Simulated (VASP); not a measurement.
Input for VASP

POSCAR:
```
HfO2
1
    0.0000000000     2.5362106455     2.5362106455
    2.5362106455     0.0000000000     2.5362106455
    2.5362106455     2.5362106455     0.0000000000
Hf O
1 2
Direct
  0.0000000000   0.0000000000   0.0000000000
  0.2500000000   0.2500000000   0.2500000000
  0.7894289016   0.7105710984   0.7105710984
```

### INCAR
```
SYSTEM = HfO2
PREC = Accurate; ENCUT = 600; LREAL = F
LASPH = T
EDIFF = 1E-7; NELM = 100; ALGO = Normal
LMAXMIX = 6
ISMEAR = 0; SIGMA = 0.05
GGA = PE
ISIF = 2
LWAVE = F; LCHARG = F
```

### KPOINTS
```
Automatic mesh
0
Gamma
  8 8 8
```

POTCAR, in this order: Hf_pv O (PBE.64 set). Program: vasp_std.

Q: Translate this PBE calculation to the unnamed code.

A: One equivalent input (not run):
Unnamed-code input:
```yaml
crystal:
  lattice:
    - [0.0000000, 2.5362106, 2.5362106]
    - [2.5362106, 0.0000000, 2.5362106]
    - [2.5362106, 2.5362106, 0.0000000]
  atoms:
    - { symbol: Hf, position: [0.0000000, 0.0000000, 0.0000000] }
    - { symbol: O, position: [0.2500000, 0.2500000, 0.2500000] }
    - { symbol: O, position: [0.7894289, 0.7105711, 0.7105711] }
kpoints:
  mp_grid: { grid: [8, 8, 8] }
hamiltonian:
  xc: pbe
  pseudopotentials: { kind: paw }
scf:
  occupations: { method: gaussian, width: 0.05 }
  max_iter: 100
output: { forces: true, stress: true, eigenvalues: true }
```
The two are equivalent in intent, not identical: each code has its own PAW files, so the cut-off isn't converted (ENCUT is set for VASP's; basis.ecutwfc is left out, and the unnamed code then takes the one that its files recommend); the unnamed code stops its SCF on the density residual and VASP on the energy change (EDIFF).

The compound is HfO2 in the fluorite structure, the high-temperature cubic form, which is unstable at 0 K; the monoclinic form is the stable one. This cell was strained or had an atom moved on purpose.
